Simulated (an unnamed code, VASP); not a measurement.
# AlGaO3: VASP beside the unnamed code, part 3 of 3

Aim: how closely do two programs agree when they are given the same cell, functional and k mesh? The cell is generated by rule, not measured, and may not be a known phase. The cell is taken from a series of runs on this material, whose earlier steps may have relaxed, scaled, displaced or heated it; both programs get it as it stands.

VASP 6.6.1 and the unnamed code.

So far: Starting point; VASP: zone-centre phonons, LDA.

The structure was built from a prototype and need not be the compound's stable phase.

## 3. The unnamed code: zone-centre phonons, LDA

Level of this step: the unnamed code beside VASP: Kohn-Sham DFT, plane waves, LDA (unnamed code).

The unnamed code runs on its PAW soft_1 files.

The same cell, functional (in two slightly different forms) and mesh now go to the unnamed code, which takes its cutoff from its data sets.

Input file input.yaml:

```yaml
crystal:
  lattice:
    - [2.4215501424, 1.3980826266, 4.3647922696]
    - [-2.4215501424, 1.3980826266, 4.3647922696]
    - [0.0, -2.7961652531, 4.3647922696]
  atoms:
    - { symbol: O, position: [0.5658537252, 0.9341462748, 0.25] }
    - { symbol: O, position: [0.25, 0.5658537252, 0.9341462748] }
    - { symbol: O, position: [0.9341462748, 0.25, 0.5658537252] }
    - { symbol: O, position: [0.4561198406, 0.0438801594, 0.75] }
    - { symbol: O, position: [0.75, 0.4561198406, 0.0438801594] }
    - { symbol: O, position: [0.0438801594, 0.75, 0.4561198406] }
    - { symbol: Al, position: [0.6469140749, 0.6469140749, 0.6469140749] }
    - { symbol: Al, position: [0.8530859251, 0.8530859251, 0.8530859251] }
    - { symbol: Ga, position: [0.3545830393, 0.3545830393, 0.3545830393] }
    - { symbol: Ga, position: [0.1454169607, 0.1454169607, 0.1454169607] }
kpoints:
  mp_grid: { grid: [6, 6, 6] }
hamiltonian:
  xc: lda
  pseudopotentials: { kind: paw, paw: { folder: soft_1 }, xc_functional: pbe }
scf:
  occupations: { method: fixed }
output:
  eigenvalues: true
phonons:
  method: dfpt
  dielectric: true
  rigid_motions: translations
```

Run with:

```sh
dft run input.yaml --threads 8 --pin off --max-ram 20480MiB --backend cpu --events-out ev --progress --plain --runs-dir out
```

Numbers of over 12 decimals in the logs are rounded to 6 here.

The program printed:

```text
Engine: dft, aarch64-unknown-linux-gnu
Pseudopotentials: kind: paw
Pseudopotential: O, paw, valence charge 6, recommended cutoff 420 eV (normal), soft_1/O.paw
Pseudopotential: Al, paw, valence charge 3, recommended cutoff 420 eV (normal), soft_1/Al.paw
Pseudopotential: Ga, paw, valence charge 13, recommended cutoff 420 eV (normal), soft_1/Ga.paw
Functional definition: SPW92
  exchange = slater_x
  correlation = pw_c
Crystal: 10 atoms, lattice volume = 88.663 Å³
Basis set: ecut = 420 eV, 1737 PW (Γ), exchange–correlation on 72×72×72 points (8 copies of the dense FFT grid, shifted against one another)
Bands: 44, of which v1, the nominal top of the filled ones, is band 34 counted from 1 (33 counted from 0)
Symmetry: 6 space group operations
k-points: 112 of 216 (irreducible under 1 space group operation, time reversal used)
Non-local potential: O, projectors of the file, l = 0: 2, l = 1: 2, l = 2: 1
Non-local potential: Al, projectors of the file, l = 0: 2, l = 1: 2, l = 2: 1
Non-local potential: Ga, projectors of the file, l = 0: 2, l = 1: 2, l = 2: 3, l = 3: 1
PAW form: soft (Blöchl's): semilocal exchange-correlation on the pseudo side does not see the compensation charge
PAW frozen core: O, regenerated for the run's functional, and the local potential with it (the file was generated under x = pbe(κ = 0.804, μ = 0.219515), c = pbe(β = 0.066725))
PAW frozen core: Al, regenerated for the run's functional, and the local potential with it (the file was generated under x = pbe(κ = 0.804, μ = 0.219515), c = pbe(β = 0.066725))
PAW frozen core: Ga, regenerated for the run's functional, and the local potential with it (the file was generated under x = pbe(κ = 0.804, μ = 0.219515), c = pbe(β = 0.066725))
PAW one-centre angular grid: O, 110 points (default); XC on 64 Gauss nodes
PAW one-centre angular grid: Al, 110 points (default); XC on 64 Gauss nodes
PAW one-centre angular grid: Ga, 590 points (default); XC on 64 Gauss nodes
Initial density: superposition of atomic densities (chi_scale 0.1, normalization cell, long waves kept (reshape's long-wave potential 0.08 eV rms))
Initial wavefunctions: pseudopotential atomic-orbital guess
Functional: x = slater, c = lda
SCF iter   1: F=—  HF=-11785.012200 eV  |F-HF|=—  |Δ(HF+E_count)|=         —  Δρ=1.25e-1  dr2=8.27e0  ethr=3.10e-3  ⟨swp⟩=4.7  Hψ=16465  notcnv=0  defer=890
preconditioner: auto → Resta (q_TF=auto, 2.610 Å⁻¹)  ε∞=3.8  [insulator: Δε(μ)=4.861 eV  Ē_g=19.594 eV  n_scr=26 (ndim 8)  ℏωp=32.5 eV  f_vac=0.000  ε∞_Penn≈3.8]
SCF iter   2: F=—  HF=-11782.516116 eV  |F-HF|=—  |Δ(HF+E_count)|=    2.50e0  Δρ=5.22e-2  dr2=1.36e0  ethr=3.10e-3  ⟨swp⟩=2.0  Hψ=9799  notcnv=0  defer=807
SCF iter   3: F=—  HF=-11781.876066 eV  |F-HF|=—  |Δ(HF+E_count)|=   6.40e-1  Δρ=1.68e-2  dr2=2.01e-1  ethr=2.00e-3  ⟨swp⟩=3.0  Hψ=6595  notcnv=0  defer=896
SCF iter   4: F=—  HF=-11781.803888 eV  |F-HF|=—  |Δ(HF+E_count)|=   7.22e-2  Δρ=4.74e-3  dr2=1.07e-2  ethr=2.95e-4  ⟨swp⟩=2.0  Hψ=7916  notcnv=0  defer=896
SCF iter   5: F=—  HF=-11781.808719 eV  |F-HF|=—  |Δ(HF+E_count)|=   4.83e-3  Δρ=2.07e-3  dr2=2.50e-3  ethr=1.58e-5  ⟨swp⟩=2.0  Hψ=8144  notcnv=0  defer=896
SCF iter   6: F=—  HF=-11781.808344 eV  |F-HF|=—  |Δ(HF+E_count)|=   3.75e-4  Δρ=2.82e-4  dr2=5.39e-5  ethr=3.68e-6  ⟨swp⟩=2.0  Hψ=7916  notcnv=0  defer=896
SCF iter   7: F=—  HF=-11781.808398 eV  |F-HF|=—  |Δ(HF+E_count)|=   5.42e-5  Δρ=7.73e-5  dr2=5.46e-6  ethr=7.92e-8  ⟨swp⟩=2.0  Hψ=7841  notcnv=0  defer=846
SCF iter   8: F=—  HF=-11781.808400 eV  |F-HF|=—  |Δ(HF+E_count)|=   2.57e-6  Δρ=6.24e-5  dr2=2.35e-6  ethr=8.03e-9  ⟨swp⟩=2.1  Hψ=8048  notcnv=0  defer=499
SCF iter   9: F=—  HF=-11781.808400 eV  |F-HF|=—  |Δ(HF+E_count)|=   5.38e-7  Δρ=1.48e-5  dr2=1.69e-7  ethr=3.46e-9  ⟨swp⟩=2.3  Hψ=8277  notcnv=0  defer=496
SCF iter  10: F=—  HF=-11781.808400 eV  |F-HF|=—  |Δ(HF+E_count)|=   2.31e-8  Δρ=2.49e-6  dr2=5.37e-9  ethr=2.49e-10  ⟨swp⟩=2.9  Hψ=8187  notcnv=0  defer=497
SCF iter  11: F=-11781.808400 eV  HF=-11781.808400 eV  |F-HF|=2.18e-11  |Δ(HF+E_count)|=  1.71e-10  Δρ=3.05e-7  dr2=6.59e-11  ethr=1.00e-12  ⟨swp⟩=13.7  Hψ=34535  notcnv=0
SCF 1 converged in 11 iterations: F = -11781.808400 eV  dr2 = 6.59e-11
  greatest PAW one-centre occupation: 0.998 electrons in one spin orbital (limit 2), on the Ga atom at site 8 (counted from 0), in its partial waves of l = 2
NSCF: frozen V_eff on 6 k-points
DFPT response loops at Γ: preconditioner auto → none (the input reference at scf.mixing.eps_inf says where Resta's filter doesn't serve); β = 0.50; Broyden in place of MSR1
── the response to a field inside a basis, on 6×6×6 k-points: an SCF that follows is theirs, and a resumed run solves both again ──
Bands: 35, of which v1, the nominal top of the filled ones, is band 34 counted from 1 (33 counted from 0)
k-points: 28 of 216 (time reversal used)
[...]
Internal energy: -11781.808400 eV  (E = F + TS)
E sigma→0 (E₀):  -11781.808400 eV
Fermi energy:    8.505832 eV
--- Per-component energies (eV) ---
  E_band       = 23.375053
  E_kinetic    = 1301.698230
  E_local      = -4638.249550  (includes V_loc(G=0)·N_el)
  E_nonlocal   = 177.704868
  E_hartree    = 2519.533846
  E_xc         = -628.036044
  E_vxc        = -721.883662  (∫ρ·V_xc dr)
  E_paw        = -5656.441529  (= ΣΔE_a)
  E_vpaw       = -1134.966604  (= ΣTr[D̂ρ^β])
  E_aug_tail   = 0.004320  (compensation charges beyond the density's cutoff)
  E_ewald      = -4862.172465
  E_core_change = 4.149925  (= ΣΔE_core)
  E_smearing   = -0.000000  (= −TS)
  E_closure    = -0.000000  (closes the sum)
  Σ components = -11781.808400   (vs F -11781.808400, Δ=0.00e0)
--- Band table (eV; the first three rows and the last of 112) ---
  k-point 0: bands = [... 30 lower, 8.0415, 8.2776, 8.3533, 8.3533, 12.8911, 16.2538, 16.5112, 19.2879, ... 6 higher]
  k-point 1: bands = [... 30 lower, 7.7717, 8.0962, 8.3580, 8.4373, 13.5617, 16.0669, 17.0367, 18.4924, ... 6 higher]
  k-point 2: bands = [... 30 lower, 7.6452, 7.8668, 8.2924, 8.3945, 14.7626, 15.6996, 17.5586, 18.0044, ... 6 higher]
  k-point 111: bands = [... 30 lower, 7.9247, 7.9247, 8.3375, 8.3375, 14.7815, 15.8158, 17.6769, 17.9853, ... 6 higher]
--- Phonons (Γ-DFPT): 10 representative perturbations + reference, on 112 of 216 k-points (Σ response iterations 40) ---
  k mesh reduced under 1 symmetry operation, with k and −k counted as one. Each operation leaves every solved perturbation unchanged. A smaller set is not considered because the run solves the response to a homogeneous field
  ASR residual: 1.256e-4 → 0.000e0 eV/Å²; symmetrization residual: 6.159e-6 eV/Å²
  ASR residual per site (eV/Å²): 2.56e-5 2.56e-5 2.56e-5 1.26e-4 1.26e-4 1.26e-4 4.60e-5 4.60e-5 1.14e-4 1.14e-4
  Γ frequencies (cm⁻¹): 0.00 0.00 0.00 200.04 242.21 242.21 262.52 324.62 324.62 345.57 345.57 367.00 389.95 389.95 426.40 426.40 479.59 479.59 497.50 511.31 537.94 537.94 562.03 581.74 599.38 599.38 666.00 715.64 715.64 719.74
  ε∞ (high-frequency dielectric tensor):
        3.768474     0.000000     0.000000
        0.000000     3.768474    -0.000000
        0.000000    -0.000000     3.667290
  ε⁰ (static dielectric tensor: ions relaxed, cell fixed):
       10.857747     0.000000     0.000000
        0.000000    10.857747     0.000000
        0.000000     0.000000    14.920967
  ε⁰ − ε∞ (ionic part):
        7.089273     0.000000     0.000000
        0.000000     7.089273     0.000000
        0.000000     0.000000    11.253677
  softest optical mode at Γ: 200.04 cm⁻¹; the repairs (sum rule, projections) moved no ω² at Γ by more than (2.33 cm⁻¹)²
  Born effective charges Z* (e; rows j = field, columns β = displacement):
    site 0:
        -2.20251   -0.00000    0.00000
        -0.00000   -1.92643    0.30498
         0.00000    0.41968   -2.04062
    site 1:
        -1.99545    0.11955   -0.26412
         0.11955   -2.13349   -0.15249
        -0.36345   -0.20984   -2.04062
    site 2:
        -1.99545   -0.11955    0.26412
        -0.11955   -2.13349   -0.15249
         0.36345   -0.20984   -2.04062
    site 3:
        -2.17276    0.00000    0.00000
        -0.00000   -2.02656    0.31878
         0.00000    0.45620   -2.06706
    site 4:
        -2.06311    0.06331   -0.27607
         0.06331   -2.13621   -0.15939
        -0.39509   -0.22810   -2.06706
    site 5:
[...]
site 6:
[...]
site 7:
[...]
site 8:
[...]
site 9:
[...]
Z* charge neutrality: 1.361e-3 e pre-enforcement
  solved inside a basis spanned on kpoints, on 6×6×6 k-points, its susceptibility summed on 10×10×10: ε∞ is read to err by 1.2e-2, Z* by 1.5e-2 e (field_mesh: kpoints solves on kpoints); Z* is corrected for what the basis lacks
  optical modes at Γ without the LO–TO term, one row a degenerate level:
      ω (cm⁻¹)  modes    IR ((D/Å)²/amu)
[...]
optical modes at Γ + LO–TO along q̂ = [1.0000, 0.0000, 0.0000]:
      ω (cm⁻¹)  modes    IR ((D/Å)²/amu)
[...]
optical modes at Γ + LO–TO along q̂ = [0.0000, 1.0000, 0.0000]:
      ω (cm⁻¹)  modes    IR ((D/Å)²/amu)
[...]
optical modes at Γ + LO–TO along q̂ = [0.0000, 0.0000, 1.0000]:
      ω (cm⁻¹)  modes    IR ((D/Å)²/amu)
[...]
511.31      1             0.0000
        537.94      2            67.2035
        581.74      1             0.0000
        599.38      2             9.9051
        666.00      1             0.0000
        715.64      2             0.2427
        718.79      1             0.6489
        777.53      1            55.4092
```

Elapsed: 3.6 min, on 8 threads of Arm Neoverse N1, shared host; peak memory 2.1 GiB.

Reading the cycles: dr2 is the Hartree energy of the density residual (eV), the measure of convergence; HF is the Harris–Foulkes estimate of the energy, which meets the free energy F at convergence.

## 4. Comparison

Known differences besides the potentials themselves: the two LDA forms differ slightly; fixed occupations in the unnamed code, narrow Gaussian smearing in VASP; VASP's response is taken on the typed mesh, the unnamed code refines its own for the field response alone; the cutoff is 420 eV in the unnamed code and 600 eV in VASP; VASP's log shows a relativistic correction to its local exchange, the unnamed code's none. Total energies have different zeros and are not compared.

Compared:

```csv
quantity,unnamed code,VASP,difference
ε∞ xx,3.77,3.72,+1.26 %
ε∞ yy,3.77,3.72,+1.26 %
ε∞ zz,3.67,3.62,+1.27 %
Born charge of O1 (mean of the diagonal) (e),-2.06,-2.04,-0.02
Born charge of Al7 (mean of the diagonal) (e),3.05,3.02,+0.03
Born charge of Ga9 (mean of the diagonal) (e),3.17,3.15,+0.02
optical mode 1 (cm⁻¹),200.0,204.9,-2.36 %
optical mode 2 to 3 (cm⁻¹),242.2,245.5,-1.32 %
optical mode 4 (cm⁻¹),262.5,265.4,-1.10 %
optical mode 5 to 6 (cm⁻¹),324.6,329.4,-1.47 %
optical mode 7 to 8 (cm⁻¹),345.6,346.5,-0.27 %
optical mode 9 (cm⁻¹),367.0,370.3,-0.90 %
optical mode 10 to 11 (cm⁻¹),389.9,393.1,-0.79 %
optical mode 12 to 13 (cm⁻¹),426.4,430.5,-0.95 %
optical mode 14 to 15 (cm⁻¹),479.6,486.7,-1.46 %
optical mode 16 (cm⁻¹),497.5,499.7,-0.44 %
optical mode 17 (cm⁻¹),511.3,513.7,-0.46 %
optical mode 18 to 19 (cm⁻¹),537.9,545.1,-1.32 %
optical mode 20 (cm⁻¹),562.0,572.2,-1.78 %
optical mode 21 (cm⁻¹),581.7,588.0,-1.06 %
optical mode 22 to 23 (cm⁻¹),599.4,607.0,-1.25 %
optical mode 24 (cm⁻¹),666.0,671.1,-0.77 %
optical mode 25 to 26 (cm⁻¹),715.6,724.7,-1.25 %
optical mode 27 (cm⁻¹),719.7,726.3,-0.91 %
```

Modes are paired by rising frequency, not by their patterns, so a pair may set unlike modes beside each other; they are those without the splitting of longitudinal modes.

## 5. Summary of results

| Item | Value |
| --- | --- |
| r.m.s. difference of the optical zone-centre modes, each program's sorted by frequency (zone-centre phonons, LDA) | 5.7 cm⁻¹ |
| difference in optical mode 1 (zone-centre phonons, LDA) | -2.4 % |

**Reading.** The r.m.s. difference of the optical zone-centre modes, each program's sorted by frequency is 5.7 cm⁻¹ (zone-centre phonons, LDA). Among the rows given in per cent, the largest difference of the zone-centre phonons, LDA pair is in optical mode 1, -2.4 %. Such differences can come from data sets, numerical settings and the points named under the comparisons, not from the functional's error against experiment.

[Lines on the potential files, build, host, timing and source positions are cut from VASP's logs without a mark.]

[Logs are printed without paths, hosts, clocks, repeated set-up lines and the standing remarks that a program may print on its own settings, such as how far it seeks lower states.]

[Hosts, paths, dates, database ids (printed as entryN), source tags and the programs' standing remarks are cut or masked in the printed files.]

[VASP runs that did not converge can be left out without a line of their own.]
